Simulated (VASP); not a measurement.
# AgPt3 (Fm-3m) in VASP: a series of runs, part 2 of 2

VASP 6.6.1.

## (5) Single point, PBEsol

This run uses another cell than the first one, of 15.67 Å³/atom.

INCAR

```
ALGO     = Normal         # electronic algorithm
EDIFF    = 1E-6           # SCF threshold, eV
ENCUT    = 500            # plane-wave cutoff, eV
GGA      = PS             # functional
GGA_COMPAT= F            
ISIF     = 2              # what is computed and relaxed
ISMEAR   = 0              # smearing method
LASPH    = T              # aspherical terms in the spheres
LCHARG   = F              # write CHGCAR
LREAL    = F              # projectors in reciprocal space
LWAVE    = F              # write WAVECAR
NBANDS   = 28             # bands
NELM     = 120            # most SCF steps
PREC     = Accurate       # precision mode
SIGMA    = 0.05           # smearing width, eV
```

KPOINTS

```
k-points
0
Gamma
  5 5 5
```

POSCAR

```
AgPt3
1.0
    0.0000000000      3.1528052905      3.1528052905
    3.1528052905      0.0000000000      3.1528052905
    3.1528052905      3.1528052905      0.0000000000
Ag Pt
1 3
Direct
    0.0000000000      0.0000000000      0.0000000000
    0.5000000000      0.5000000000      0.5000000000
    0.2500000000      0.2500000000      0.2500000000
    0.7500000000      0.7500000000      0.7500000000
```

Potentials or basis: VASP PAW PBE potentials, release 64 (Ag, Pt).

Started as:

```console
> cat potpaw_PBE.64/Ag/POTCAR potpaw_PBE.64/Pt/POTCAR > POTCAR
> mpirun -np 1 vasp_std > vasp.out
```

OUTCAR:

```text
EDIFF = 1E-6
   ENCUT = 500
   GGA = PS
   ISIF = 2
   ISMEAR = 0
   LASPH = T
   LREAL = F
   NELM = 120
   PREC = Accurate

 ion  position               nearest neighbor table
   1  0.000  0.000  0.000-   4 2.73   4 2.73   4 2.73   3 2.73   4 2.73   3 2.73   3 2.73   3 2.73
                             2 3.15   2 3.15   2 3.15   2 3.15   2 3.15   2 3.15
   2  0.500  0.500  0.500-   3 2.73   3 2.73   3 2.73   3 2.73   4 2.73   4 2.73   4 2.73   4 2.73
                             1 3.15   1 3.15   1 3.15   1 3.15   1 3.15   1 3.15
   3  0.250  0.250  0.250-   1 2.73   1 2.73   1 2.73   1 2.73   2 2.73   2 2.73   2 2.73   2 2.73
                             4 3.15   4 3.15   4 3.15   4 3.15   4 3.15   4 3.15
   4  0.750  0.750  0.750-   2 2.73   2 2.73   2 2.73   1 2.73   2 2.73   1 2.73   1 2.73   1 2.73
                             3 3.15   3 3.15   3 3.15   3 3.15   3 3.15   3 3.15

  LATTYP: Found a face centered cubic cell.
 ALAT       =     6.3056105810

  Lattice vectors:

 A1 = (   0.0000000000,   3.1528052905,   3.1528052905)
 A2 = (   3.1528052905,   0.0000000000,   3.1528052905)
 A3 = (   3.1528052905,   3.1528052905,   0.0000000000)

Analysis of symmetry for initial positions (statically):
=====================================================================
 Subroutine PRICEL returns:
 Original cell was already a primitive cell.

 Routine SETGRP: Setting up the symmetry group for a
 face centered cubic supercell.

 Subroutine GETGRP returns: Found 48 space group operations
 (whereof 48 operations were pure point group operations)
 out of a pool of 48 trial point group operations.

The static configuration has the point symmetry O_h .

Analysis of symmetry for dynamics (positions and initial velocities):
=====================================================================
 Subroutine PRICEL returns:
 Original cell was already a primitive cell.

 Routine SETGRP: Setting up the symmetry group for a
 face centered cubic supercell.

 Subroutine GETGRP returns: Found 48 space group operations
 (whereof 48 operations were pure point group operations)
 out of a pool of 48 trial point group operations.

The dynamic configuration has the point symmetry O_h .

 Subroutine INISYM returns: Found 48 space group operations
 (whereof 48 operations are pure point group operations),
 and found     1 'primitive' translations

----------------------------------------------------------------------------------------

                                     Primitive cell

  volume of cell :      62.6789

  direct lattice vectors                    reciprocal lattice vectors
     0.000000000  3.152805290  3.152805290    -0.158588924  0.158588924  0.158588924
     3.152805290  0.000000000  3.152805290     0.158588924 -0.158588924  0.158588924
     3.152805290  3.152805290  0.000000000     0.158588924  0.158588924 -0.158588924

  length of vectors
     4.458740001  4.458740001  4.458740001     0.274684075  0.274684075  0.274684075

  position of ions in fractional coordinates (direct lattice)
     0.000000000  0.000000000  0.000000000
     0.500000000  0.500000000  0.500000000
     0.250000000  0.250000000  0.250000000
[... 32 lines left out ...]

 Found     10 irreducible k-points:

 Following reciprocal coordinates:
            Coordinates               Weight
  0.000000  0.000000  0.000000      1.000000
  0.200000  0.000000  0.000000      8.000000
  0.400000  0.000000  0.000000      8.000000
  0.200000  0.200000  0.000000      6.000000
  0.400000  0.200000  0.000000     24.000000
 -0.400000  0.200000  0.000000     24.000000
 -0.200000  0.200000  0.000000     12.000000
  0.400000  0.400000  0.000000      6.000000
 -0.400000  0.400000  0.000000     12.000000
 -0.400000  0.400000  0.200000     24.000000
   k-points           NKPTS =     10   k-points in BZ     NKDIM =     10   number of bands    NBANDS=     28
   number of dos      NEDOS =    301   number of ions     NIONS =      4
   total plane-waves  NPLWV =  46656
   dimension x,y,z NGX =    36 NGY =   36 NGZ =   36
   dimension x,y,z NGXF=    72 NGYF=   72 NGZF=   72
   ions per type =               1   3
   NGX,Y,Z   is equivalent  to a cutoff of  13.42, 13.42, 13.42 a.u.
   NGXF,Y,Z  is equivalent  to a cutoff of  26.85, 26.85, 26.85 a.u.
 SYSTEM =  unknown system
   PREC   = accura    normal or accurate (medium, high low for compatibility)
   ISTART =      0    job   : 0-new  1-cont  2-samecut
   ICHARG =      2    charge: 1-file 2-atom 10-const
   ISPIN  =      1    spin polarized calculation?
   LNONCOLLINEAR =      F non collinear calculations
   LSORBIT =      F    spin-orbit coupling
   LASPH  =      T    aspherical Exc in radial PAW
   ENCUT  =  500.0 eV  36.75 Ry    6.06 a.u.   8.13  8.13  8.13*2*pi/ulx,y,z
   NELM   =    120;   NELMIN=  2; NELMDL= -5     # of ELM steps
   EDIFF  = 0.1E-05   stopping-criterion for ELM
   LREAL  =      F    real-space projection
   EDIFFG = 0.1E-04   stopping-criterion for IOM
   NSW    =      0    number of steps for IOM
   IBRION =     -1    ionic relax: 0-MD 1-quasi-New 2-CG
   NFREE  =      0    steps in history (QN), initial steepest desc. (CG)
   ISIF   =      2    stress and relaxation
   ISYM   =      2    0-nonsym 1-usesym 2-fastsym
   POTIM  = 0.5000    time-step for ionic-motion
   TEBEG  =    0.0;   TEEND  =   0.0 temperature during run
   PSTRESS=    0.0 pullay stress
   NELECT =      41.0000    total number of electrons
   NUPDOWN=      -1.0000    fix difference up-down
   EMIN   =  10.00;   EMAX   =-10.00  energy-range for DOS
   EFERMI =   0.00;   METHOD = LEGACY
   ISMEAR =     0;   SIGMA  =   0.05  broadening in eV -4-tet -1-fermi 0-gaus
   EFERMI_NEDOS =   21; number of points for ismear=-14 and -15
   IALGO  =     38    algorithm
   IMIX   =      4    mixing-type and parameters
     AMIX     =   0.40;   BMIX     =  1.00
     AMIX_MAG =   1.60;   BMIX_MAG =  1.00
  volume/ion in A,a.u.               =      15.67       105.74
  Fermi-wavevector in a.u.,A,eV,Ry     =   1.421114  2.685516 27.477856  2.019565
  Thomas-Fermi vector in A             =   2.541958
   LORBIT       =      0    0 simple, 1 ext, 2 COOP (PROOUT), +10 PAW based schemes
   GGA     = PS    functional components
   LHFCALC =     F    Hartree Fock is set to
   AEXX    =    0.0000 exact exchange contribution
   IVDW    =     0    specifies the selected vdW correction
   LEPSILON=     F    determine dielectric tensor
   LRPA    =     F    only Hartree local field effects (RPA)
 non-spin polarized calculation
 Gauss-broadening in eV      SIGMA  =   0.05
  energy-cutoff  :      500.00
  volume of cell :       62.68
 maximum number of plane-waves:      1639
 NGX is ok and might be reduce to    36
   NGX = 17   NGY = 17   NGZ = 17

 number of electron      40.9999999 magnetization

 Free energy of the ion-electron system (eV)
  ---------------------------------------------------
  ext. energy  EPLUGINS =         0.00000000
  ---------------------------------------------------
  free energy    TOTEN  =       -23.59693230 eV

  energy without entropy =      -23.58575120  energy(sigma->0) =      -23.59134175

 E-fermi :   9.7841     XC(G=0): -13.2809

 val. band max:        9.7817350432   @ k =  -0.4000   0.4000   0.0000
 cond. band min:       9.7986232572   @ k =  -0.4000   0.4000   0.2000
 fundamental gap:      0.0168882140
 Fermi energy:         9.7840660856

 k-point     1 :       0.0000    0.0000    0.0000
  band No.  band energies     occupation
      1       0.6040      2.00000
      2       3.5910      2.00000
      3       3.5910      2.00000
      4       4.8305      2.00000
      5       4.8305      2.00000
      6       4.8305      2.00000
[... 299 lines left out ...]
     27      18.9173      0.00000
     28      22.1985      0.00000

------------------------ aborting loop because EDIFF is reached ----------------------------------------

  FORCE on cell =-STRESS in cart. coord.  units (eV):
  Direction    XX          YY          ZZ          XY          YZ          ZX
  --------------------------------------------------------------------------------------
  -------------------------------------------------------------------------------------
  Total       -1.4325358     -1.4325358     -1.4325358      0.0000000      0.0000000     -0.0000000
  in kB      -36.6179993    -36.6179993    -36.6179993      0.0000000      0.0000000     -0.0000000
  external PRESSURE =     -36.6179993 kB  Pullay stress =       0.0000000 kB

 VOLUME and BASIS-vectors are now :
 -----------------------------------------------------------------------------
  energy-cutoff  :      500.00
  volume of cell :       62.68
      direct lattice vectors                 reciprocal lattice vectors
     0.000000000  3.152805290  3.152805290    -0.158588924  0.158588924  0.158588924
     3.152805290  0.000000000  3.152805290     0.158588924 -0.158588924  0.158588924
     3.152805290  3.152805290  0.000000000     0.158588924  0.158588924 -0.158588924

 POSITION                                       TOTAL-FORCE (eV/Angst)
 -----------------------------------------------------------------------------------
      0.00000      0.00000      0.00000        -0.000000     -0.000000     -0.000000
      3.15281      3.15281      3.15281        -0.000000     -0.000000     -0.000000
      1.57640      1.57640      1.57640         0.000000      0.000000      0.000000
      4.72921      4.72921      4.72921        -0.000000     -0.000000     -0.000000
 -----------------------------------------------------------------------------------
    total drift:                                0.000000      0.000000      0.000000

  FREE ENERGIE OF THE ION-ELECTRON SYSTEM (eV)
  ---------------------------------------------------
  free  energy   TOTEN  =       -23.5969322980 eV

  energy  without entropy=      -23.5857512022  energy(sigma->0) =      -23.59134175
```

Run time: 28 s. Hardware: 1 thread of Intel Xeon 8259CL, shared host; peak memory 0.2 GiB.

What came out:

```
Free energy            : -23.5969 eV
Pressure               : -3.7 GPa
Band gap on the k mesh : zero (an odd number of electrons rules out a gap without spin polarisation)
```

Levels at points of the mesh, in eV from the Fermi level:
| k point | band 19 | band 20 | band 21 | band 22 | band 23 | band 24 |
| --- | --- | --- | --- | --- | --- | --- |
| (0.00, 0.00, 0.00) | -0.02 | -0.02 | -0.02 | 5.01 | 5.60 | 7.68 |

Caveat: the cell stands under tension; the PAW data sets were made with another functional, which shifts forces and pressure a little; spin-orbit coupling is left out, which moves the levels of the heavy elements.

## (6) Overview

```tsv
cell	gap on the mesh (eV)	pressure (GPa)
a = 4.414 Å, angles 60.0°, 4 atoms	none	3.3
a = 4.437 Å, angles 60.0°, 4 atoms	none	-0.3
a = 4.459 Å, angles 60.0°, 4 atoms	none	-3.7
```

Alike in all rows: task single point; level PBEsol; potentials or basis VASP PAW PBE potentials, release 64 (Ag, Pt); no spin polarisation; k mesh 5 × 5 × 5; cutoff (eV) 500; smearing gaussian 0.05 eV.

Caveats: the PAW data sets were made with another functional, which shifts forces and pressure a little; spin-orbit coupling is left out, which moves the levels of the heavy elements; the cell stands under pressure (at least some runs); the cell stands under tension (at least some runs).

Total energies depend on the potentials used, so only differences within one code and one set of settings carry meaning.
